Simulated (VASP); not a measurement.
# TeS3 (Pm-3n) in VASP: relaxation of cell and atoms with PBE

Aim: the relaxation of cell and atoms of TeS3 with PBE.

All numbers are computed with VASP 6.6.1; they aren't measurements. Logs are shortened: lines on timing, memory, paths and dates and some standing lists are left out, and cuts for length are marked.

## 1. The cell of the first run

The structure is cubic, space group Pm-3n (No. 223). Conventional cell: a = 5.626 Å, b = 5.626 Å, c = 5.626 Å, α = 90.00°, β = 90.00°, γ = 90.00°. Within 4.1 Å of Te (site symmetry m-3) lie 12 S at 3.14 Å. S (site symmetry -4m2) has 10 S at 2.81 to 3.45 Å and 4 Te at 3.14 Å within 3.7 Å.

The cell was generated, and may not be a known phase.

## 2. Relaxation of cell and atoms, PBE

The input, INCAR:

```
PREC = Accurate
ENCUT = 500
EDIFF = 1E-7
ISMEAR = 0
SIGMA = 0.15
LREAL = False
LASPH = True
NELM = 120
ALGO = Normal
ISIF = 3
LWAVE = False
LCHARG = False
GGA = PE
IBRION = 2
NSW = 36
EDIFFG = -0.08
GGA_COMPAT = False
NELMIN = 4
```

The input, KPOINTS:

```
regular mesh
0
Gamma
  2 2 2
```

The input, POSCAR:

```
TeS3
1.0
    5.6258835500      0.0000000000      0.0000000000
    0.0000000000      5.6258835500      0.0000000000
    0.0000000000      0.0000000000      5.6258835500
Te S
2 6
Direct
    0.0000000000      0.0000000000      0.0000000000
    0.5000000000      0.5000000000      0.5000000000
    0.2500000000      0.0000000000      0.5000000000
    0.5000000000      0.7500000000      0.0000000000
    0.7500000000      0.0000000000      0.5000000000
    0.5000000000      0.2500000000      0.0000000000
    0.0000000000      0.5000000000      0.7500000000
    0.0000000000      0.5000000000      0.2500000000
```

Potentials or basis: VASP PAW PBE potentials, release 64 (Te, S).

Launch:

```sh
$ cat potpaw_PBE.64/Te/POTCAR potpaw_PBE.64/S/POTCAR > POTCAR
$ mpirun -np 1 vasp_std > vasp.out
```

OUTCAR:

```text
PREC = Accurate
   ENCUT = 500
   EDIFF = 1E-7
   ISMEAR = 0
   LREAL = False
   LASPH = True
   NELM = 120
   ISIF = 3
   GGA = PE
   IBRION = 2
   NSW = 36
   EDIFFG = -0.08
   NELMIN = 4

 ion  position               nearest neighbor table
   1  0.000  0.000  0.000-   3 3.14   4 3.14   5 3.14   6 3.14   7 3.14   8 3.14   3 3.14   5 3.14
                             7 3.14   8 3.14   4 3.14   6 3.14
   2  0.500  0.500  0.500-   3 3.14   4 3.14   5 3.14   6 3.14   7 3.14   8 3.14   4 3.14   6 3.14
                             3 3.14   5 3.14   7 3.14   8 3.14
   3  0.250  0.000  0.500-   1 3.14   2 3.14   1 3.14   2 3.14
   4  0.500  0.750  0.000-   1 3.14   2 3.14   2 3.14   1 3.14
   5  0.750  0.000  0.500-   1 3.14   2 3.14   1 3.14   2 3.14
   6  0.500  0.250  0.000-   1 3.14   2 3.14   2 3.14   1 3.14
   7  0.000  0.500  0.750-   1 3.14   2 3.14   1 3.14   2 3.14
   8  0.000  0.500  0.250-   1 3.14   2 3.14   1 3.14   2 3.14

  LATTYP: Found a simple cubic cell.
 ALAT       =     5.6258835500

  Lattice vectors:

 A1 = (   5.6258835500,   0.0000000000,   0.0000000000)
 A2 = (   0.0000000000,   5.6258835500,   0.0000000000)
 A3 = (   0.0000000000,   0.0000000000,   5.6258835500)

Analysis of symmetry for initial positions (statically):
=====================================================================
 Subroutine PRICEL returns:
 Original cell was already a primitive cell.

 Routine SETGRP: Setting up the symmetry group for a
 simple cubic supercell.

 Subroutine GETGRP returns: Found 48 space group operations
 (whereof 24 operations were pure point group operations)
 out of a pool of 48 trial point group operations.

The static configuration has the point symmetry T_h .
 The point group associated with its full space group is O_h .

Analysis of symmetry for dynamics (positions and initial velocities):
=====================================================================
 Subroutine PRICEL returns:
 Original cell was already a primitive cell.

 Routine SETGRP: Setting up the symmetry group for a
 simple cubic supercell.

 Subroutine GETGRP returns: Found 48 space group operations
 (whereof 24 operations were pure point group operations)
 out of a pool of 48 trial point group operations.

The dynamic configuration has the point symmetry T_h .
 The point group associated with its full space group is O_h .

 Subroutine INISYM returns: Found 48 space group operations
 (whereof 24 operations are pure point group operations),
 and found     1 'primitive' translations

----------------------------------------------------------------------------------------

                                     Primitive cell

  volume of cell :     178.0624

  direct lattice vectors                    reciprocal lattice vectors
     5.625883550  0.000000000  0.000000000     0.177749858  0.000000000  0.000000000
     0.000000000  5.625883550  0.000000000     0.000000000  0.177749858  0.000000000
     0.000000000  0.000000000  5.625883550     0.000000000  0.000000000  0.177749858

  length of vectors
     5.625883550  5.625883550  5.625883550     0.177749858  0.177749858  0.177749858

  position of ions in fractional coordinates (direct lattice)
     0.000000000  0.000000000  0.000000000
     0.500000000  0.500000000  0.500000000
     0.250000000  0.000000000  0.500000000
     0.500000000  0.750000000  0.000000000
     0.750000000  0.000000000  0.500000000
     0.500000000  0.250000000  0.000000000
     0.000000000  0.500000000  0.750000000
     0.000000000  0.500000000  0.250000000

  ion indices of the primitive-cell ions
   primitive index   ion index
                 1           1
                 2           2
                 3           3
                 4           4
                 5           5
                 6           6
                 7           7
                 8           8

----------------------------------------------------------------------------------------

 KPOINTS: regular mesh

Automatic generation of k-mesh.
 Grid dimensions read from file:
 generate k-points for:    2    2    2

 Generating k-lattice:

  Cartesian coordinates                     Fractional coordinates (reciprocal lattice)
     0.088874929  0.000000000  0.000000000     0.500000000  0.000000000  0.000000000
     0.000000000  0.088874929  0.000000000     0.000000000  0.500000000  0.000000000
     0.000000000  0.000000000  0.088874929     0.000000000  0.000000000  0.500000000

  Length of vectors
     0.088874929  0.088874929  0.088874929

  Shift w.r.t. Gamma in fractional coordinates (k-lattice)
     0.000000000  0.000000000  0.000000000

 Subroutine IBZKPT returns following result:
 ===========================================

 Found      4 irreducible k-points:

 Following reciprocal coordinates:
            Coordinates               Weight
  0.000000  0.000000  0.000000      1.000000
  0.500000  0.000000  0.000000      3.000000
  0.500000  0.500000  0.000000      3.000000
  0.500000  0.500000  0.500000      1.000000
   k-points           NKPTS =      4   k-points in BZ     NKDIM =      4   number of bands    NBANDS=     29
   number of dos      NEDOS =    301   number of ions     NIONS =      8
   total plane-waves  NPLWV =  74088
   dimension x,y,z NGX =    42 NGY =   42 NGZ =   42
   dimension x,y,z NGXF=    84 NGYF=   84 NGZF=   84
   ions per type =               2   6
   NGX,Y,Z   is equivalent  to a cutoff of  12.41, 12.41, 12.41 a.u.
   NGXF,Y,Z  is equivalent  to a cutoff of  24.82, 24.82, 24.82 a.u.
 SYSTEM =  unknown system
   PREC   = accura    normal or accurate (medium, high low for compatibility)
   ISTART =      0    job   : 0-new  1-cont  2-samecut
   ICHARG =      2    charge: 1-file 2-atom 10-const
   ISPIN  =      1    spin polarized calculation?
   LNONCOLLINEAR =      F non collinear calculations
   LSORBIT =      F    spin-orbit coupling
   LASPH  =      T    aspherical Exc in radial PAW
   ENCUT  =  500.0 eV  36.75 Ry    6.06 a.u.  10.26 10.26 10.26*2*pi/ulx,y,z
   NELM   =    120;   NELMIN=  4; NELMDL= -5     # of ELM steps
   EDIFF  = 0.1E-06   stopping-criterion for ELM
   LREAL  =      F    real-space projection
   EDIFFG = -.8E-01   stopping-criterion for IOM
   NSW    =     36    number of steps for IOM
   IBRION =      2    ionic relax: 0-MD 1-quasi-New 2-CG
   NFREE  =      1    steps in history (QN), initial steepest desc. (CG)
   ISIF   =      3    stress and relaxation
   ISYM   =      2    0-nonsym 1-usesym 2-fastsym
   POTIM  = 0.5000    time-step for ionic-motion
   TEBEG  =    0.0;   TEEND  =   0.0 temperature during run
   PSTRESS=    0.0 pullay stress
   NELECT =      48.0000    total number of electrons
   NUPDOWN=      -1.0000    fix difference up-down
   EMIN   =  10.00;   EMAX   =-10.00  energy-range for DOS
   EFERMI =   0.00;   METHOD = LEGACY
   ISMEAR =     0;   SIGMA  =   0.15  broadening in eV -4-tet -1-fermi 0-gaus
   EFERMI_NEDOS =   21; number of points for ismear=-14 and -15
   IALGO  =     38    algorithm
   IMIX   =      4    mixing-type and parameters
     AMIX     =   0.40;   BMIX     =  1.00
     AMIX_MAG =   1.60;   BMIX_MAG =  1.00
  volume/ion in A,a.u.               =      22.26       150.20
  Fermi-wavevector in a.u.,A,eV,Ry     =   1.057543  1.998466 15.216704  1.118396
  Thomas-Fermi vector in A             =   2.192819
   LORBIT       =      0    0 simple, 1 ext, 2 COOP (PROOUT), +10 PAW based schemes
   GGA     = PE    functional components
   LHFCALC =     F    Hartree Fock is set to
   AEXX    =    0.0000 exact exchange contribution
   IVDW    =     0    specifies the selected vdW correction
   LEPSILON=     F    determine dielectric tensor
   LRPA    =     F    only Hartree local field effects (RPA)
 conjugate gradient relaxation of ions
 non-spin polarized calculation
 Gauss-broadening in eV      SIGMA  =   0.15
  energy-cutoff  :      500.00
  volume of cell :      178.06
 maximum number of plane-waves:      4632
 NGX is ok and might be reduce to    42
   NGX = 21   NGY = 21   NGZ = 21

--------------------------------------- Ionic step        1  -------------------------------------------

 number of electron      47.9999997 magnetization

 Free energy of the ion-electron system (eV)
  ---------------------------------------------------
  ext. energy  EPLUGINS =         0.00000000
  ---------------------------------------------------
  free energy    TOTEN  =       -23.69597011 eV

  energy without entropy =      -23.54504747  energy(sigma->0) =      -23.62050879

------------------------ aborting loop because EDIFF is reached ----------------------------------------

  FORCE on cell =-STRESS in cart. coord.  units (eV):
  Direction    XX          YY          ZZ          XY          YZ          ZX
  --------------------------------------------------------------------------------------
  -------------------------------------------------------------------------------------
  Total       -9.6668693     -9.6668693     -9.6668693      0.0000000     -0.0000000     -0.0000000
  in kB      -86.9809639    -86.9809639    -86.9809639      0.0000000     -0.0000000     -0.0000000
  external PRESSURE =     -86.9809639 kB  Pullay stress =       0.0000000 kB
[... 69 lines left out ...]
  energy  without entropy=      -24.3653417593  energy(sigma->0) =      -24.43559527

--------------------------------------- Ionic step        3  -------------------------------------------

 number of electron      47.9999989 magnetization

 Free energy of the ion-electron system (eV)
  ---------------------------------------------------
  ext. energy  EPLUGINS =         0.00000000
  ---------------------------------------------------
  free energy    TOTEN  =       -24.52347115 eV

  energy without entropy =      -24.38448128  energy(sigma->0) =      -24.45397622

 E-fermi :   7.1663     XC(G=0): -10.7404

 val. band max:        7.1308600047   @ k =   0.5000   0.0000   0.0000
 cond. band min:       7.2280659620   @ k =   0.5000   0.5000   0.0000
 fundamental gap:      0.0972059574
 Fermi energy:         7.1663214085

 k-point     1 :       0.0000    0.0000    0.0000
  band No.  band energies     occupation
      1      -8.2428      2.00000
      2      -5.3919      2.00000
      3      -5.3919      2.00000
      4      -4.4343      2.00000
      5      -3.7542      2.00000
      6      -3.7542      2.00000
[... 152 lines left out ...]
  FREE ENERGIE OF THE ION-ELECTRON SYSTEM (eV)
  ---------------------------------------------------
  free  energy   TOTEN  =       -24.5234711490 eV

  energy  without entropy=      -24.3844812835  energy(sigma->0) =      -24.45397622

 reached required accuracy - stopping structural energy minimisation
```

Wall time 83 s (1 thread of Intel Xeon 8481C, shared host); peak memory 0.27 GiB.

Results:

```
Free energy                           : -24.5235 eV
Relaxed volume                        : 18.98 Å³/atom
Relaxed cell                          : a = 5.335 Å, b = 5.335 Å, c = 5.335 Å, α = 90.00°, β = 90.00°, γ = 90.00°
Space group after relaxing (to 0.1 Å) : Pm-3n (No. 223)
Energy gained by relaxing             : 103.4 meV/atom
Ionic steps                           : 3
Pressure after relaxing               : 0.0 GPa
Band gap on the k mesh                : zero (bands 24 and 25 overlap by 2.38 eV)
```

Step by step:
| step | energy change (eV) | largest force (eV/Å) | pressure (GPa) | volume (Å³) |
| --- | --- | --- | --- | --- |
| 1 | 0.0000 | 0.0000 | -8.70 | 178.06 |
| 2 | -0.8099 | 0.0000 | 1.79 | 148.70 |
| 3 | -0.8275 | 0.0000 | 0.04 | 151.85 |

Final structure:
```
CELL_PARAMETERS angstrom
5.33501 0.00000 0.00000
0.00000 5.33501 0.00000
0.00000 0.00000 5.33501
ATOMIC_POSITIONS crystal
Te 0.00000 0.00000 0.00000
Te 0.50000 0.50000 0.50000
S 0.25000 0.00000 0.50000
S 0.50000 0.75000 0.00000
S 0.75000 0.00000 0.50000
S 0.50000 0.25000 0.00000
S 0.00000 0.50000 0.75000
S 0.00000 0.50000 0.25000
```

Levels at points of the mesh, in eV from the Fermi level:
| k point | band 22 | band 23 | band 24 | band 25 | band 26 | band 27 |
| --- | --- | --- | --- | --- | --- | --- |
| (0.00, 0.00, 0.00) | -0.37 | -0.37 | 1.44 | 1.44 | 1.44 | 1.98 |
| (0.50, 0.00, 0.00) | -0.80 | -0.04 | -0.04 | 0.54 | 0.54 | 2.32 |
| (0.50, 0.50, 0.00) | -0.20 | -0.20 | -0.14 | 0.06 | 0.06 | 0.37 |
| (0.50, 0.50, 0.50) | -0.96 | -0.94 | -0.94 | -0.94 | -0.94 | 0.73 |

Caveat: the k points lie up to 0.59 Å⁻¹ apart in the final cell, too coarse for converged energies and pressures of a metal; spin-orbit coupling is left out, which moves the levels of the heavy elements.

The gap in the log of VASP goes by the Fermi energy; the results here count the filled bands.